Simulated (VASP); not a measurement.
# Driving VASP from ASE on Al2Au

Do ASE scripts that read Al2Au from different structure formats give one answer, and do several routes find one equilibrium volume? All runs use r2SCAN. Left out of this account: 1 further run (self-consistent run: a reference on another mesh). The start is a cell from a database of measured crystal structures.

Program: VASP 6.6.1. Level of theory: r2SCAN; plane waves and PAW (Al, Au). Results are calculated unless marked as measured.

## (1) The starting structure

Symmetry: Fm-3m, No. 225, cubic system. Conventional cell: a = 6.000 Å, b = 6.000 Å, c = 6.000 Å, α = 90.00°, β = 90.00°, γ = 90.00°. Al has 4 Au at 2.60 Å nearest. Nearest to Au lie 8 Al at 2.60 Å. Farther neighbours are not listed.

Coordinates:

```xyz
3
Lattice="0.0000 3.0000 3.0000 3.0000 0.0000 3.0000 3.0000 3.0000 0.0000" Properties=species:S:1:pos:R:3 pbc="T T T"
Al    1.5000    1.5000    1.5000
Al    4.5000    4.5000    4.5000
Au    0.0000    0.0000    0.0000
```

## (2) Self-consistent run (r2SCAN, through ASE)

A single point through ASE, with the structure typed into the script.

run.py reads:

```python
import numpy as np
from ase.calculators.vasp import Vasp
from ase import Atoms
from ase.dft.bandgap import bandgap

atoms = Atoms(['Al', 'Al', 'Au'],
              cell=[[0.0, 3.0, 3.0], [3.0, 0.0, 3.0], [3.0, 3.0, 0.0]],
              scaled_positions=[[0.25, 0.25, 0.25], [0.75, 0.75, 0.75], [0.0, 0.0, 0.0]],
              pbc=True)

calc = Vasp(
    xc='r2scan',
    pp='PBE',
    prec='Accurate',
    encut=400,
    ediff=1e-06,
    nelm=100,
    ismear=-1,
    sigma=0.05,
    lreal=False,
    algo='Normal',
    lasph=True,
    nbands=14,
    lorbit=11,
    lwave=False,
    lcharg=False,
    kpar=4,
    isif=2,
    pp_version='64',
    setups={'Al': '', 'Au': ''},
    kpts=(9, 9, 9),
    gamma=True,
    txt='vasp.out',
)
atoms.calc = calc

print("energy (eV):", round(atoms.get_potential_energy(), 6))
print("Fermi level (eV):", round(calc.get_fermi_level(), 4))
print("forces (eV/A):")
print(np.round(atoms.get_forces(), 4))
print("stress (GPa, Voigt, tension positive):", np.round(atoms.get_stress() * 160.21766, 3))
gap, p1, p2 = bandgap(calc, direct=False)
print("gap on the mesh (eV):", round(gap, 4))
```

Potentials, in the order of the species: Al and Au (PBE family, release 64).

On the command line:

```
$ export ASE_VASP_COMMAND="mpirun -np 4 vasp_std"
$ python run.py
```

Log:

```text
energy (eV): -65.538686
Fermi level (eV): 7.7129
forces (eV/A):
[[-0. -0.  0.]
 [ 0.  0. -0.]
 [ 0. -0.  0.]]
stress (GPa, Voigt, tension positive): [-0.279 -0.279 -0.279 -0.    -0.    -0.   ]
gap on the mesh (eV): 0.0
```

Elapsed: 32 s, on 4 MPI ranks of AMD EPYC 7R43, shared host; peak memory 0.51 GiB.

The logs omit lines about the potential files and the build; timing stands in the text.

ASE turned this into the INCAR:

```
ENCUT = 400.000000
SIGMA = 0.050000
EDIFF = 1.00e-06
ALGO = Normal
METAGGA = R2SCAN
PREC = Accurate
ISIF = 2
ISMEAR = -1
KPAR = 4
LORBIT = 11
NBANDS = 14
NELM = 100
LASPH = .TRUE.
LCHARG = .FALSE.
LWAVE = .FALSE.
LREAL = .FALSE.
```

ASE turned this into the KPOINTS:

```
KPOINTS created by Atomic Simulation Environment
0
Gamma
9 9 9
0 0 0
```

vasp.out:

```text
[banner, memory and clock lines left out]
running    4 mpi-ranks, on    1 nodes
 distrk:  each k-point on    1 cores,    4 groups
 distr:  one band on    1 cores,    1 groups

 POSCAR found type information on POSCAR AlAu
 POSCAR found :  2 types and       3 ions
|                                                                             |
|               ----> ADVICE to this user running VASP <----                  |
|                                                                             |
|     You enforced a specific xc type in the INCAR file but a different       |
|     [... a line on the potential file left out ...]
|     I HOPE YOU KNOW WHAT YOU ARE DOING!                                     |
|                                                                             |

 LDA part: xc-table for (None), standard interpolation
 POSCAR, INCAR and KPOINTS ok, starting setup
 FFT: planning ... GRIDC
 FFT: planning ... GRID_SOFT
 FFT: planning ... GRID
 WAVECAR not read
 entering main loop
       N       E                     dE             d eps       ncg     rms          rms(c)
DAV:   1    -0.972929855551E+01   -0.97293E+01   -0.61525E+03  1020   0.833E+02
DAV:   2    -0.695695456050E+02   -0.59840E+02   -0.54720E+02  1122   0.168E+02
DAV:   3    -0.708771697796E+02   -0.13076E+01   -0.12900E+01  1262   0.240E+01
DAV:   4    -0.708878597652E+02   -0.10690E-01   -0.10688E-01  1148   0.248E+00
DAV:   5    -0.708880461489E+02   -0.18638E-03   -0.18638E-03  1300   0.352E-01    0.102E+01
DAV:   6    -0.656309069979E+02    0.52571E+01   -0.76269E+00  1118   0.299E+01    0.556E+00
DAV:   7    -0.655477704706E+02    0.83137E-01   -0.32822E-01  1088   0.626E+00    0.239E+00
DAV:   8    -0.655451146034E+02    0.26559E-02   -0.47905E-02  1136   0.166E+00    0.537E-01
DAV:   9    -0.655438590153E+02    0.12556E-02   -0.15066E-02  1208   0.142E+00    0.184E-01
DAV:  10    -0.655439892725E+02   -0.13026E-03   -0.51154E-04  1118   0.174E-01    0.138E-01
DAV:  11    -0.655439222083E+02    0.67064E-04   -0.16321E-04  1190   0.119E-01    0.172E-02
DAV:  12    -0.655439310604E+02   -0.88521E-05   -0.46682E-06  1256   0.173E-02    0.568E-03
DAV:  13    -0.655439295602E+02    0.15002E-05   -0.55572E-07   754   0.559E-03    0.940E-04
DAV:  14    -0.655439289723E+02    0.58786E-06   -0.22641E-08   574   0.134E-03
   1 F= -.65543929E+02 E0= -.65538686E+02  d E =-.104865E-01
```

From OUTCAR (step 2):

```text
ion  position               nearest neighbor table
   1  0.250  0.250  0.250-   3 2.60   3 2.60   3 2.60   3 2.60   2 3.00   2 3.00   2 3.00   2 3.00
                             2 3.00   2 3.00
   2  0.750  0.750  0.750-   3 2.60   3 2.60   3 2.60   3 2.60   1 3.00   1 3.00   1 3.00   1 3.00
                             1 3.00   1 3.00
   3  0.000  0.000  0.000-   2 2.60   2 2.60   2 2.60   1 2.60   2 2.60   1 2.60   1 2.60   1 2.60

  LATTYP: Found a face centered cubic cell.
 ALAT       =     6.0000000000

 Subroutine GETGRP returns: Found 48 space group operations
 (whereof 48 operations were pure point group operations)

The static configuration has the point symmetry O_h .

 Found     35 irreducible k-points:

   k-points           NKPTS =     35   k-points in BZ     NKDIM =     35   number of bands    NBANDS=     14

   dimension x,y,z NGX =    28 NGY =   28 NGZ =   28
   dimension x,y,z NGXF=    56 NGYF=   56 NGZF=   56

   ENCUT  =  400.0 eV  29.40 Ry    5.42 a.u.   6.92  6.92  6.92*2*pi/ulx,y,z

   NELECT =      17.0000    total number of electrons

 k-points in reciprocal lattice and weights: KPOINTS created by Atomic Simulation Env
   0.00000000  0.00000000  0.00000000       0.001
   0.11111111  0.00000000  0.00000000       0.011
   0.22222222  0.00000000  0.00000000       0.011
   0.33333333  0.00000000  0.00000000       0.011
   0.44444444  0.00000000  0.00000000       0.011
   0.11111111  0.11111111  0.00000000       0.008
   0.22222222  0.11111111  0.00000000       0.033
   0.33333333  0.11111111  0.00000000       0.033
   0.44444444  0.11111111  0.00000000       0.033
[...]
-0.33333333  0.44444444  0.11111111       0.033
  -0.33333333  0.44444444  0.22222222       0.033

 average (electrostatic) potential at core
       1 -75.9048       2 -75.9048       3 -72.9660

 E-fermi :   7.7129

 k-point     1 :       0.0000    0.0000    0.0000
  band No.  band energies     occupation
    ...
      2       0.7705      2.00000
      3       0.7705      2.00000
      4       0.7705      2.00000
      5       1.7735      2.00000
      6       1.7735      2.00000
      7      10.6136      0.00000
      8      10.7621      0.00000
      9      10.7621      0.00000
     10      10.7621      0.00000
     11      11.8984      0.00000
    ...

 k-point     2 :       0.1111    0.0000    0.0000
  band No.  band energies     occupation
    ...
      2       0.7202      2.00000
      3       0.8137      2.00000
      4       0.8137      2.00000
      5       1.7654      2.00000
      6       1.7654      2.00000
      7       8.6655      0.00000
      8      10.1668      0.00000
      9      10.1668      0.00000
     10      10.7397      0.00000
     11      12.5234      0.00000
    ...

 k-point     3 :       0.2222    0.0000    0.0000
  band No.  band energies     occupation
    ...
      3       0.9128      2.00000
      4       0.9128      2.00000
      5       1.7670      2.00000
      6       1.7670      2.00000
      7       6.2002      2.00000
      8       9.3021      0.00000
      9       9.3021      0.00000
     10      10.9783      0.00000
     11      12.5092      0.00000
     12      12.5092      0.00000
    ...

  Total        0.0939811      0.0939811      0.0939811      0.0000000      0.0000000      0.0000000
  in kB        2.7884139      2.7884139      2.7884139      0.0000000      0.0000000      0.0000000
  external PRESSURE =       2.7884139 kB  Pullay stress =       0.0000000 kB

  energy-cutoff  :      400.00
  volume of cell :       54.00
      direct lattice vectors                 reciprocal lattice vectors
     0.000000000  3.000000000  3.000000000    -0.166666667  0.166666667  0.166666667
     3.000000000  0.000000000  3.000000000     0.166666667 -0.166666667  0.166666667
     3.000000000  3.000000000  0.000000000     0.166666667  0.166666667 -0.166666667

 POSITION                                       TOTAL-FORCE (eV/Angst)
 -----------------------------------------------------------------------------------
      1.50000      1.50000      1.50000        -0.000000     -0.000000      0.000000
      4.50000      4.50000      4.50000         0.000000      0.000000     -0.000000
      0.00000      0.00000      0.00000         0.000000     -0.000000      0.000000
 -----------------------------------------------------------------------------------
    total drift:                               -0.000000     -0.000000      0.000000

  FREE ENERGIE OF THE ION-ELECTRON SYSTEM (eV)
  ---------------------------------------------------
  free  energy   TOTEN  =       -65.5439289723 eV

  energy  without entropy=      -65.5334424599  energy(sigma->0) =      -65.53868572

 total charge
# of ion       s       p       d       tot
------------------------------------------
    1        0.390   0.371   0.000   0.761
    2        0.390   0.371   0.000   0.761
    3        0.761   0.731   8.531  10.023
--------------------------------------------------
tot          1.540   1.473   8.531  11.544

[... 3 further parts left out ...]
```

This run has no spin polarisation. Its electron count is odd, so without a moment it is a metal by construction. The PAW data sets were made with PBE, which is usual practice but a small mismatch for other functionals.

This step gave:

| Quantity | Value |
| --- | --- |
| SCF cycles | 14 |
| electrons | 17 |
| bands | 14 |
| irreducible k-points | 35 |
| symmetry operations | 48 |
| free energy (TOTEN) | -65.5439 eV |
| energy at zero smearing | -65.5387 eV |
| Fermi energy | 7.713 eV |
| pressure | 0.2788 GPa |
| metallic | yes |

The pressure is 0.28 GPa and the largest force 0.000 eV/Å.

(Continued in part 2 of 4.)

[Lines on the potential files, build, host, timing and source positions are cut from VASP's logs without a mark.]

[Logs are printed without paths, hosts, clocks, repeated set-up lines and the standing remarks that a program may print on its own settings, such as how far it seeks lower states.]

[Hosts, paths, dates, database ids (printed as entryN), source tags and the programs' standing remarks are cut or masked in the printed files.]

[A measured line is paired with the nearest computed mode of its activity, which favours agreement.]

[In band tables of VASP the shares of atoms and orbitals are scaled to a sum of 1 inside the atoms' spheres.]
